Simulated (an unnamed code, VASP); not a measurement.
# Zn10In18O37 (partly crystallised 47In2O3-53ZnO (mol %)) in two plane-wave programs, part 2 of 2

One calculation is typed for both programs; each brings its own data sets. How far apart do they land? The cell is taken from a series of runs on this material, whose earlier steps may have relaxed, scaled, displaced or heated it; both programs get it as it stands.

VASP 6.6.1 and the unnamed code.

So far: Set-up; the unnamed code: single point, PBE.

## Step 3: VASP: single point, PBE

Level of this step: PBE; plane waves and PAW (In_d, Zn, O) (VASP).

The same cell, functional, mesh and smearing now go to VASP, with its own data sets.

Lines of VASP's logs that name or quote its potential files are left out.

The input, INCAR:

```
SYSTEM = Zn10In18O37
PREC = Accurate
ENCUT = 520
EDIFF = 1E-06
NELM = 120
ISMEAR = 0
SIGMA = 0.025
LREAL = Auto
ALGO = Normal
GGA = PE
NBANDS = 336
LORBIT = 11
LWAVE = .FALSE.
LCHARG = .FALSE.
ISIF = 2
LASPH = .TRUE.
GGA_COMPAT = .FALSE.
EFERMI = MIDGAP
KPAR = 8
```

The input, POSCAR:

```
Zn10In18O37
1.0
    9.5298700000      0.0000000000      0.0000000000
    0.0000000000      9.5298700000      0.0000000000
    0.0000000000      0.0000000000      9.5298700000
In Zn O
18 10 37
Direct
    0.2590200000      0.7901600000      0.7013800000
    0.4352500000      0.0711600000      0.7398400000
    0.0207100000      0.8810500000      0.4164700000
    0.6980700000      0.9058400000      0.5999400000
    0.8990600000      0.7614600000      0.0696700000
    0.4660300000      0.4433100000      0.2948500000
    0.7335400000      0.0916200000      0.8985800000
    0.5591100000      0.0296400000      0.1717100000
    0.7856300000      0.4774000000      0.4744100000
    0.0942400000      0.4993300000      0.6360400000
    0.6690100000      0.7293600000      0.3115200000
    0.3433800000      0.5027400000      0.8768900000
    0.6469900000      0.5267300000      0.0248600000
    0.2249000000      0.1833300000      0.4217500000
    0.8994500000      0.1985200000      0.6135400000
    0.2277200000      0.8291400000      0.0758600000
    0.0858200000      0.4737100000      0.2409900000
    0.9239900000      0.3771400000      0.9128700000
    0.9846300000      0.1008300000      0.1308100000
    0.5035700000      0.6061900000      0.5948600000
    0.1870700000      0.2202200000      0.7863900000
    0.8336500000      0.6630200000      0.7510600000
    0.5909000000      0.3587000000      0.7479400000
    0.0049700000      0.9397300000      0.7925000000
    0.4026600000      0.8643800000      0.4043200000
    0.5433000000      0.7965500000      0.8956500000
    0.7653600000      0.2721000000      0.2183400000
    0.5910700000      0.1981000000      0.4687800000
    0.9111200000      0.9792900000      0.5786000000
    0.8752600000      0.7946800000      0.2840600000
    0.9648600000      0.3235000000      0.1290100000
    0.1010100000      0.6616600000      0.1358600000
    0.2599000000      0.3711600000      0.3197600000
    0.8048100000      0.2581600000      0.4269400000
    0.1330400000      0.4183900000      0.8552400000
    0.5284800000      0.0154400000      0.9412600000
    0.7043900000      0.3202200000      0.9370600000
    0.3964000000      0.2837600000      0.8020400000
    0.6145400000      0.9339900000      0.3869500000
    0.3026700000      0.5722500000      0.6601400000
    0.7292000000      0.6857400000      0.5480900000
    0.6643800000      0.1287300000      0.6815000000
    0.7752700000      0.8715200000      0.8188200000
    0.4729600000      0.6555100000      0.3806400000
    0.8694500000      0.4258500000      0.6849800000
    0.2206500000      0.0058900000      0.7698600000
    0.8514200000      0.5829300000      0.9528800000
    0.4379900000      0.4881300000      0.0782900000
    0.0411900000      0.7171500000      0.7219800000
    0.6496600000      0.7504200000      0.0869900000
    0.4019400000      0.1166400000      0.5237900000
    0.3674200000      0.9292600000      0.2050700000
    0.7029500000      0.5045000000      0.2556600000
    0.5688300000      0.5679000000      0.8141200000
    0.2167600000      0.8392200000      0.4916700000
    0.0815400000      0.0642300000      0.3111000000
    0.4884500000      0.8547100000      0.6764500000
    0.9987300000      0.5253300000      0.4350400000
    0.7724300000      0.0771100000      0.1160400000
    0.5513600000      0.2344400000      0.2598600000
    0.0366700000      0.9246300000      0.0127300000
    0.1104400000      0.2669200000      0.5908700000
    0.5766200000      0.4094500000      0.5347100000
    0.9393400000      0.1616600000      0.8324700000
    0.3298400000      0.7357500000      0.9090100000
```

The input, KPOINTS:

```
Automatic mesh
0
Gamma
2 2 2
0 0 0
```

The projector-augmented-wave data sets are In_d, Zn and O (PBE family, release 64).

On the command line:

```bash
> mpirun -np 8 vasp_std
```

Numbers of over 12 decimals in the logs are rounded to 6 here.

Output:

```text
[banner, memory and clock lines left out]
running    8 mpi-ranks, on    1 nodes
[...]
|                                                                             |
|           W    W    AA    RRRRR   N    N  II  N    N   GGGG   !!!           |
|           W    W   A  A   R    R  NN   N  II  NN   N  G    G  !!!           |
|           W    W  A    A  R    R  N N  N  II  N N  N  G       !!!           |
|           W WW W  AAAAAA  RRRRR   N  N N  II  N  N N  G  GGG   !            |
|           WW  WW  A    A  R   R   N   NN  II  N   NN  G    G                |
|           W    W  A    A  R    R  N    N  II  N    N   GGGG   !!!           |
|                                                                             |
|     For optimal performance we recommend to set                             |
|       NCORE = 2 up to number-of-cores-per-socket                            |
|     NCORE specifies how many cores store one orbital (NPAR=cpu/NCORE).      |
|     This setting can greatly improve the performance of VASP for DFT.       |
|     The default, NCORE=1 might be grossly inefficient on modern             |
|     multi-core architectures or massively parallel machines. Do your        |
|     Unfortunately you need to use the default for GW and RPA                |
|     calculations (for HF NCORE is supported but not extensively tested      |
|     yet).                                                                   |
|                                                                             |

 LDA part: xc-table for (Slater+PW92), standard interpolation
 POSCAR, INCAR and KPOINTS ok, starting setup
[...]
entering main loop
       N       E                     dE             d eps       ncg     rms          rms(c)
DAV:   1     0.100885296089E+05    0.10089E+05   -0.23834E+05  5376   0.244E+03
DAV:   2     0.241875974393E+04   -0.76698E+04   -0.74044E+04  5376   0.735E+02
DAV:   3     0.470939333374E+02   -0.23717E+04   -0.22247E+04  5432   0.335E+02
DAV:   4    -0.372830258225E+03   -0.41992E+03   -0.40988E+03  7152   0.138E+02
[...]
DAV:  20    -0.329111643243E+03    0.30394E-05   -0.17144E-05  6496   0.218E-02    0.204E-02
DAV:  21    -0.329111641951E+03    0.12921E-05   -0.64319E-06  5848   0.146E-02    0.993E-03
DAV:  22    -0.329111640954E+03    0.99733E-06   -0.15523E-06  3592   0.111E-02
   1 F= -.32911164E+03 E0= -.32911164E+03  d E =-.201637E-64
```

From OUTCAR (step 3):

```text
  Total       19.1468117     10.1423947     12.1768580    -12.9971765    -12.2350222    -14.7143147
  in kB       35.4442768     18.7754417     22.5416081    -24.0601688    -22.6492808    -27.2389081
  external PRESSURE =      25.5871089 kB  Pullay stress =       0.0000000 kB

 POSITION                                       TOTAL-FORCE (eV/Angst)
 -----------------------------------------------------------------------------------
      2.46843      7.53012      6.68406        -0.459018      0.147631     -0.197281
      4.14788      0.67815      7.05058        -0.051717      0.168025      0.078095
      0.19736      8.39629      3.96890         0.148234     -0.490959      0.030426
      6.65252      8.63254      5.71735         0.073369      0.047734      0.098653
      8.56792      7.25661      0.66395        -0.460301     -0.123253      0.055313
      4.44121      4.22469      2.80988         0.009039      0.255221     -0.123776
      6.99054      0.87313      8.56335        -0.106050     -0.109081      0.003985
      5.32825      0.28247      1.63637        -0.453019     -0.178661     -0.199210
      7.48695      4.54956      4.52107         0.228041     -0.070502     -0.054797
      0.89809      4.75855      6.06138        -0.232006      0.162775     -0.502494
      6.37558      6.95071      2.96875         0.002632     -0.105898     -0.166765
      3.27237      4.79105      8.35665         0.060963     -0.164843      0.624049
      6.16573      5.01967      0.23691        -0.316280     -0.155934      0.300616
      2.14327      1.74711      4.01922         0.208501     -0.351810      0.122397
[...]
-----------------------------------------------------------------------------------
    total drift:                               -0.029359      0.040458      0.050149

  FREE ENERGIE OF THE ION-ELECTRON SYSTEM (eV)
  ---------------------------------------------------
  free  energy   TOTEN  =      -329.1116409537 eV

  energy  without entropy=     -329.1116409537  energy(sigma->0) =     -329.11164095

[... 1 further part left out ...]
```

The run ends at a pressure of 2.56 GPa, with forces up to 1.1 eV/Å.

## Step 4: Comparison

Known differences besides the potentials themselves: the cutoff is 420 eV in the unnamed code and 520 eV in VASP (PREC = Accurate, projectors in real space). Total energies have different zeros and are not compared.

Both answers:

```csv
quantity,unnamed code,VASP,difference
gap on the k mesh (eV),0.618,0.599,+0.019
```

Forces on 9 of the 65 atoms, those with the largest forces and the largest differences (eV/Å; atoms numbered as in POSCAR):

```csv
atom,"unnamed code x, y, z","VASP x, y, z"
O34,"-0.424, -0.408, -0.452","-0.411, -0.431, -0.454"
O39,"-0.686, 0.343, -0.095","-0.673, 0.384, -0.089"
O46,"-0.772, 0.496, 0.522","-0.778, 0.477, 0.531"
O50,"0.308, 0.562, -0.472","0.313, 0.587, -0.474"
O51,"0.422, -0.063, -0.658","0.422, -0.094, -0.656"
O54,"-0.323, 0.301, -0.561","-0.310, 0.342, -0.576"
O56,"-0.110, 0.241, -0.712","-0.086, 0.250, -0.705"
O60,"0.405, -0.106, 0.115","0.371, -0.090, 0.088"
O64,"0.623, -0.584, 0.157","0.640, -0.588, 0.177"
```

The forces differ by 15 meV/Å r.m.s., which is 5.1 % of the r.m.s. force of 0.298 eV/Å (both taken over all components). A gap on the mesh is an upper bound, since the band edges may lie between its points.

## Step 5: Summary of results

* r.m.s. force difference (single point, PBE): 5.1 % of the r.m.s. force

In words: The r.m.s. force difference is 5.1 % of the r.m.s. force (single point, PBE), beyond the 3 % picked in this series as the mark of a large difference. What causes the difference of the single point, PBE pair stays open here. How closely two codes agree says nothing of how well the functional describes the real material.

[Lines on the potential files, build, host, timing and source positions are cut from VASP's logs without a mark.]

[Logs are printed without paths, hosts, clocks, repeated set-up lines and the standing remarks that a program may print on its own settings, such as how far it seeks lower states.]

[Hosts, paths, dates, database ids (printed as entryN), source tags and the programs' standing remarks are cut or masked in the printed files.]

[VASP runs that did not converge can be left out without a line of their own.]
